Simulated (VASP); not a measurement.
# CdS (I-4m2) in VASP: single point with PBEsol

Aim: the single point of CdS with PBEsol.

Everything below comes from runs of VASP 6.6.1. Logs are shortened: lines on timing, memory, paths and dates and some standing lists are left out, and cuts for length are marked.

## (1) Starting point

It takes space group I-4m2 (No. 119, tetragonal). The conventional cell has a = 4.200 Å, b = 4.200 Å, c = 5.647 Å, α = 90.00°, β = 90.00°, γ = 90.00°. Cd (site symmetry -4m2) is surrounded by 4 S at 2.53 Å. Around S (site symmetry -4m2) lie 4 Cd at 2.53 Å.

The cell was built by a generator and needn't be a form met in nature.

## (2) Single point, PBEsol

Contents of INCAR:

```
  ALGO = Normal
  EDIFF = 1E-7
  ENCUT = 520
  GGA = PS
  ISIF = 2
  ISMEAR = 0
  LASPH = T
  LCHARG = F
  LREAL = F
  LWAVE = F
  NBANDS = 26
  NELM = 60
  PREC = Accurate
  SIGMA = 0.01
```

Contents of KPOINTS:

```
k-points
0
Gamma
  6 6 4
```

Contents of POSCAR:

```
CdS
1.0
    4.2000000000      0.0000000000      0.0000000000
    0.0000000000      4.2000000000      0.0000000000
    0.0000000000      0.0000000000      5.6466806725
Cd S
2 2
Direct
    0.0000000000      0.0000000000      0.0000000000
    0.5000000000      0.5000000000      0.5000000000
    0.5000000000      0.0000000000      0.2500000000
    0.0000000000      0.5000000000      0.7500000000
```

Potentials or basis: VASP PAW PBE potentials, release 64 (Cd, S).

The run is started by

```bash
$ cat potpaw_PBE.64/Cd/POTCAR potpaw_PBE.64/S/POTCAR > POTCAR
$ mpirun -np 1 vasp_std > vasp.out
```

OUTCAR:

```text
EDIFF = 1E-7
   ENCUT = 520
   GGA = PS
   ISIF = 2
   ISMEAR = 0
   LASPH = T
   LREAL = F
   NELM = 60
   PREC = Accurate

 ion  position               nearest neighbor table
   1  0.000  0.000  0.000-   3 2.53   4 2.53   4 2.53   3 2.53
   2  0.500  0.500  0.500-   3 2.53   4 2.53   3 2.53   4 2.53
   3  0.500  0.000  0.250-   1 2.53   2 2.53   2 2.53   1 2.53
   4  0.000  0.500  0.750-   1 2.53   2 2.53   1 2.53   2 2.53

  LATTYP: Found a simple tetragonal cell.
 ALAT       =     4.2000000000
 C/A-ratio  =     1.3444477792

  Lattice vectors:

 A1 = (   4.2000000000,   0.0000000000,   0.0000000000)
 A2 = (   0.0000000000,   4.2000000000,   0.0000000000)
 A3 = (   0.0000000000,   0.0000000000,   5.6466806725)

Analysis of symmetry for initial positions (statically):
=====================================================================
 Subroutine PRICEL returns following result:

  LATTYP: Found a body centered tetragonal cell.
 ALAT       =     4.2000000000
 C/A-ratio  =     1.3444477792

  Lattice vectors:

 A1 = (  -2.1000000000,  -2.1000000000,  -2.8233403362)
 A2 = (   2.1000000000,   2.1000000000,  -2.8233403362)
 A3 = (   2.1000000000,  -2.1000000000,   2.8233403362)

   2 primitive cells build up your supercell.

 Routine SETGRP: Setting up the symmetry group for a
 simple tetragonal supercell.

 Subroutine GETGRP returns: Found  8 space group operations
 (whereof  8 operations were pure point group operations)
 out of a pool of 16 trial point group operations.

The static configuration has the point symmetry D_2d.

Analysis of symmetry for dynamics (positions and initial velocities):
=====================================================================
 Subroutine PRICEL returns following result:

  LATTYP: Found a body centered tetragonal cell.
 ALAT       =     4.2000000000
 C/A-ratio  =     1.3444477792

  Lattice vectors:

 A1 = (  -2.1000000000,  -2.1000000000,  -2.8233403362)
 A2 = (   2.1000000000,   2.1000000000,  -2.8233403362)
 A3 = (   2.1000000000,  -2.1000000000,   2.8233403362)

   2 primitive cells build up your supercell.

 Routine SETGRP: Setting up the symmetry group for a
 simple tetragonal supercell.

 Subroutine GETGRP returns: Found  8 space group operations
 (whereof  8 operations were pure point group operations)
 out of a pool of 16 trial point group operations.

The dynamic configuration has the point symmetry D_2d.

 Subroutine INISYM returns: Found  8 space group operations
 (whereof  8 operations are pure point group operations),
 and found     2 'primitive' translations

----------------------------------------------------------------------------------------

                                     Primitive cell

  volume of cell :      49.8037

  direct lattice vectors                    reciprocal lattice vectors
    -2.100000000 -2.100000000 -2.823340336     0.000000000 -0.238095238 -0.177095192
     2.100000000  2.100000000 -2.823340336     0.238095238  0.000000000 -0.177095192
     2.100000000 -2.100000000  2.823340336     0.238095238 -0.238095238  0.000000000

  length of vectors
     4.097712856  4.097712856  4.097712856     0.296735656  0.296735656  0.336717515

  position of ions in fractional coordinates (direct lattice)
     0.000000000  0.000000000  0.000000000
     0.750000000  0.250000000  0.500000000

  ion indices of the primitive-cell ions
   primitive index   ion index
                 1           1
                 2           3

----------------------------------------------------------------------------------------

 KPOINTS: k-points

Automatic generation of k-mesh.
 Grid dimensions read from file:
 generate k-points for:    6    6    4

 Generating k-lattice:

  Cartesian coordinates                     Fractional coordinates (reciprocal lattice)
     0.039682540  0.000000000  0.000000000     0.166666667  0.000000000  0.000000000
     0.000000000  0.039682540  0.000000000     0.000000000  0.166666667  0.000000000
     0.000000000  0.000000000  0.044273798     0.000000000  0.000000000  0.250000000

  Length of vectors
     0.039682540  0.039682540  0.044273798

  Shift w.r.t. Gamma in fractional coordinates (k-lattice)
     0.000000000  0.000000000  0.000000000

 Subroutine IBZKPT returns following result:
 ===========================================

 Found     30 irreducible k-points:

 Following reciprocal coordinates:
            Coordinates               Weight
  0.000000  0.000000  0.000000      1.000000
  0.166667  0.000000  0.000000      4.000000
  0.333333  0.000000  0.000000      4.000000
  0.500000  0.000000  0.000000      2.000000
  0.166667  0.166667  0.000000      4.000000
  0.333333  0.166667  0.000000      8.000000
[... 16 lines left out ...]
  0.333333  0.000000  0.500000      4.000000
  0.500000  0.000000  0.500000      2.000000
 [... further k-points ...]
   k-points           NKPTS =     30   k-points in BZ     NKDIM =     30   number of bands    NBANDS=     26
   number of dos      NEDOS =    301   number of ions     NIONS =      4
   total plane-waves  NPLWV =  43008
   dimension x,y,z NGX =    32 NGY =   32 NGZ =   42
   dimension x,y,z NGXF=    64 NGYF=   64 NGZF=   84
   ions per type =               2   2
   NGX,Y,Z   is equivalent  to a cutoff of  12.67, 12.67, 12.37 a.u.
   NGXF,Y,Z  is equivalent  to a cutoff of  25.33, 25.33, 24.73 a.u.
 SYSTEM =  unknown system
   PREC   = accura    normal or accurate (medium, high low for compatibility)
   ISTART =      0    job   : 0-new  1-cont  2-samecut
   ICHARG =      2    charge: 1-file 2-atom 10-const
   ISPIN  =      1    spin polarized calculation?
   LNONCOLLINEAR =      F non collinear calculations
   LSORBIT =      F    spin-orbit coupling
   LASPH  =      T    aspherical Exc in radial PAW
   ENCUT  =  520.0 eV  38.22 Ry    6.18 a.u.   7.81  7.81 10.50*2*pi/ulx,y,z
   NELM   =     60;   NELMIN=  2; NELMDL= -5     # of ELM steps
   EDIFF  = 0.1E-06   stopping-criterion for ELM
   LREAL  =      F    real-space projection
   EDIFFG = 0.1E-05   stopping-criterion for IOM
   NSW    =      0    number of steps for IOM
   IBRION =     -1    ionic relax: 0-MD 1-quasi-New 2-CG
   NFREE  =      0    steps in history (QN), initial steepest desc. (CG)
   ISIF   =      2    stress and relaxation
   ISYM   =      2    0-nonsym 1-usesym 2-fastsym
   POTIM  = 0.5000    time-step for ionic-motion
   TEBEG  =    0.0;   TEEND  =   0.0 temperature during run
   PSTRESS=    0.0 pullay stress
   NELECT =      36.0000    total number of electrons
   NUPDOWN=      -1.0000    fix difference up-down
   EMIN   =  10.00;   EMAX   =-10.00  energy-range for DOS
   EFERMI =   0.00;   METHOD = LEGACY
   ISMEAR =     0;   SIGMA  =   0.01  broadening in eV -4-tet -1-fermi 0-gaus
   EFERMI_NEDOS =   21; number of points for ismear=-14 and -15
   IALGO  =     38    algorithm
   IMIX   =      4    mixing-type and parameters
     AMIX     =   0.40;   BMIX     =  1.00
     AMIX_MAG =   1.60;   BMIX_MAG =  1.00
  volume/ion in A,a.u.               =      24.90       168.05
  Fermi-wavevector in a.u.,A,eV,Ry     =   1.166125  2.203656 18.501845  1.359847
  Thomas-Fermi vector in A             =   2.302642
   LORBIT       =      0    0 simple, 1 ext, 2 COOP (PROOUT), +10 PAW based schemes
   GGA     = PS    functional components
   LHFCALC =     F    Hartree Fock is set to
   AEXX    =    0.0000 exact exchange contribution
   IVDW    =     0    specifies the selected vdW correction
   LEPSILON=     F    determine dielectric tensor
   LRPA    =     F    only Hartree local field effects (RPA)
 non-spin polarized calculation
 Gauss-broadening in eV      SIGMA  =   0.01
  energy-cutoff  :      520.00
  volume of cell :       99.61
 maximum number of plane-waves:      2696
 NGX is ok and might be reduce to    32
   NGX = 15   NGY = 15   NGZ = 21

 number of electron      36.0000010 magnetization

 Free energy of the ion-electron system (eV)
  ---------------------------------------------------
  ext. energy  EPLUGINS =         0.00000000
  ---------------------------------------------------
  free energy    TOTEN  =       -13.61625133 eV

  energy without entropy =      -13.61625133  energy(sigma->0) =      -13.61625133

 E-fermi :   1.3117     XC(G=0):  -9.3625

 val. band max:        1.2670496120   @ k =   0.0000   0.0000   0.0000
 cond. band min:       2.1720739167   @ k =   0.0000   0.0000   0.0000
 fundamental gap:      0.9050243047
 Fermi energy:         1.3116591245

 k-point     1 :       0.0000    0.0000    0.0000
  band No.  band energies     occupation
      1     -11.1771      2.00000
      2     -10.5915      2.00000
      3      -6.5421      2.00000
      4      -6.5421      2.00000
      5      -6.5144      2.00000
      6      -6.3430      2.00000
[... 18 lines left out ...]
     25      10.5772      0.00000
     26      11.7415      0.00000

 k-point     2 :       0.1667    0.0000    0.0000
  band No.  band energies     occupation
      1     -11.1039      2.00000
      2     -10.5974      2.00000
      3      -6.5201      2.00000
      4      -6.4850      2.00000
      5      -6.4782      2.00000
      6      -6.3308      2.00000
[... 18 lines left out ...]
     25      10.0755      0.00000
     26      10.7138      0.00000

 k-point     3 :       0.3333    0.0000    0.0000
  band No.  band energies     occupation
      1     -10.9274      2.00000
      2     -10.6361      2.00000
      3      -6.4605      2.00000
      4      -6.4133      2.00000
      5      -6.3466      2.00000
      6      -6.2865      2.00000
[... 572 lines left out ...]
 k-point    23 :       0.3333    0.0000    0.5000
  band No.  band energies     occupation
      1     -10.7744      2.00000
      2     -10.7744      2.00000
      3      -6.4183      2.00000
      4      -6.4183      2.00000
      5      -6.4057      2.00000
      6      -6.4057      2.00000
[... 18 lines left out ...]
     25       8.3587      0.00000
     26       8.3587      0.00000

 k-point    24 :       0.5000    0.0000    0.5000
  band No.  band energies     occupation
      1     -10.7401      2.00000
      2     -10.7401      2.00000
      3      -6.4304      2.00000
      4      -6.4304      2.00000
      5      -6.3968      2.00000
      6      -6.3968      2.00000
[... 18 lines left out ...]
     25       8.5312      0.00000
     26       8.5312      0.00000

 [... further k-points ...]

------------------------ aborting loop because EDIFF is reached ----------------------------------------

  FORCE on cell =-STRESS in cart. coord.  units (eV):
  Direction    XX          YY          ZZ          XY          YZ          ZX
  --------------------------------------------------------------------------------------
  -------------------------------------------------------------------------------------
  Total       -0.2948598     -0.2948598      0.2464632      0.0000000      0.0000000      0.0000000
  in kB       -4.7427945     -4.7427945      3.9643390      0.0000000      0.0000000      0.0000000
  external PRESSURE =      -1.8404166 kB  Pullay stress =       0.0000000 kB

 VOLUME and BASIS-vectors are now :
 -----------------------------------------------------------------------------
  energy-cutoff  :      520.00
  volume of cell :       99.61
      direct lattice vectors                 reciprocal lattice vectors
     4.200000000  0.000000000  0.000000000     0.238095238  0.000000000  0.000000000
     0.000000000  4.200000000  0.000000000     0.000000000  0.238095238  0.000000000
     0.000000000  0.000000000  5.646680672     0.000000000  0.000000000  0.177095192

 POSITION                                       TOTAL-FORCE (eV/Angst)
 -----------------------------------------------------------------------------------
      0.00000      0.00000      0.00000        -0.000000      0.000000      0.000000
      2.10000      2.10000      2.82334         0.000000     -0.000000     -0.000000
      2.10000      0.00000      1.41167        -0.000000      0.000000      0.000000
      0.00000      2.10000      4.23501        -0.000000      0.000000      0.000000
 -----------------------------------------------------------------------------------
    total drift:                                0.000000      0.000000     -0.000000

  FREE ENERGIE OF THE ION-ELECTRON SYSTEM (eV)
  ---------------------------------------------------
  free  energy   TOTEN  =       -13.6162513309 eV

  energy  without entropy=      -13.6162513309  energy(sigma->0) =      -13.61625133
```

It took 64 s on 1 thread of AMD EPYC 7R43 (Zen 3), shared host; peak memory 0.19 GiB.

Results:

```yaml
Free_energy: -13.6163 eV
Pressure: -0.2 GPa
Band_gap_on_the_k_mesh: 0.91 eV
```

Stress tensor (GPa, compression positive):
```
-0.47  0.00  0.00
 0.00 -0.47  0.00
 0.00  0.00  0.40
```

Caveat: the PAW data sets were made with another functional, which shifts forces and pressure a little. A hybrid or GW would open this gap; PBEsol tends to underestimate it.
